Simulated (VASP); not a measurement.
Output of a VASP run:

**OSZICAR**
```
       N       E                     dE             d eps       ncg     rms          rms(c)
DAV:   1     0.219881243942E+03    0.21988E+03   -0.15892E+04   824   0.235E+03
DAV:   2     0.118541108489E+02   -0.20803E+03   -0.20446E+03   864   0.482E+02
DAV:   3    -0.126219727896E+02   -0.24476E+02   -0.23563E+02  1001   0.134E+02
DAV:   4    -0.136351082847E+02   -0.10131E+01   -0.10113E+01  1031   0.271E+01
DAV:   5    -0.136671939959E+02   -0.32086E-01   -0.32078E-01  1286   0.476E+00    0.411E+00
DAV:   6    -0.131836779682E+02    0.48352E+00   -0.13083E+00  1195   0.123E+01    0.220E+00
DAV:   7    -0.131652615353E+02    0.18416E-01   -0.21975E-01  1024   0.311E+00    0.886E-01
DAV:   8    -0.131658042498E+02   -0.54271E-03   -0.19071E-02  1087   0.127E+00    0.273E-01
DAV:   9    -0.131664697939E+02   -0.66554E-03   -0.27309E-03  1123   0.460E-01    0.688E-02
DAV:  10    -0.131665558899E+02   -0.86096E-04   -0.38589E-04  1069   0.142E-01    0.299E-02
DAV:  11    -0.131665806739E+02   -0.24784E-04   -0.61372E-05  1061   0.683E-02    0.547E-03
DAV:  12    -0.131665819338E+02   -0.12599E-05   -0.29645E-06  1063   0.175E-02    0.307E-03
DAV:  13    -0.131665825595E+02   -0.62572E-06   -0.17567E-06   801   0.121E-02
   1 F= -.13166583E+02 E0= -.13166583E+02  d E =-.368272E-17
```

File OUTCAR:
```
------------------------ aborting loop because EDIFF is reached ----------------------------------------
  FORCE on cell =-STRESS in cart. coord.  units (eV):
  Direction    XX          YY          ZZ          XY          YZ          ZX
  --------------------------------------------------------------------------------------
  Total       -0.5455748     -0.5455749     -0.5953980      0.0000000      0.0000000     -0.0000000
  in kB      -12.1002934    -12.1002966    -13.2053213      0.0000000      0.0000000     -0.0000000
  external PRESSURE =     -12.4686371 kB  Pullay stress =       0.0000000 kB
  volume of cell :       72.24
      direct lattice vectors                 reciprocal lattice vectors
     1.861500000 -3.224213000  0.000000000     0.268600591 -0.155076603  0.000000000
     1.861500000  3.224213000  0.000000000     0.268600591  0.155076603  0.000000000
     0.000000000  0.000000000  6.018000000     0.000000000  0.000000000  0.166168162
  FREE ENERGIE OF THE ION-ELECTRON SYSTEM (eV)
  ---------------------------------------------------
  free  energy   TOTEN  =       -13.1665825595 eV

  energy  without entropy=      -13.1665825595  energy(sigma->0) =      -13.16658256
```
(Selected blocks of OUTCAR.)

File POSCAR:
```
SnS2
1
    1.8615000000    -3.2242130000     0.0000000000
    1.8615000000     3.2242130000     0.0000000000
    0.0000000000     0.0000000000     6.0180000000
Sn S
1 2
Direct
  0.0000000000   0.0000000000   0.0000000000
  0.3333330000   0.6666670000   0.2500000000
  0.6666670000   0.3333330000   0.7500000000
```

**Question.** Reconstruct the remaining input files.

**Answer.** This is not unique; one that fits is the input of the run itself, PBE GGA, plane waves, VASP's PBE PAW potentials (set 64).

INCAR:
```
LWAVE = F
ISMEAR = 0   ! Gaussian
EDIFF = 1E-6   ! SCF stop (eV)
PREC = Accurate
NELM = 100   ! most electronic steps
LMAXMIX = 4
LCHARG = F
LASPH = T
ISIF = 2
ALGO = Normal   ! blocked Davidson
SYSTEM = SnS2
ENCUT = 800
LREAL = F   ! projection in real space or not
GGA = PE   ! PBE
SIGMA = 0.05
```

**KPOINTS**
```
Automatic mesh
0
Gamma
6 6 4
0 0 0
```

POTCAR, in this order: Sn_d S_h (PBE.64 set). Program: vasp_std.

The compound is SnS2 in the 1T layered structure. The cell was not relaxed at this level. The run is one of a series of settings (ENCUT = 800, POTCAR Sn_d S_h (PBE.64 set) against the base run), some of them coarse on purpose.
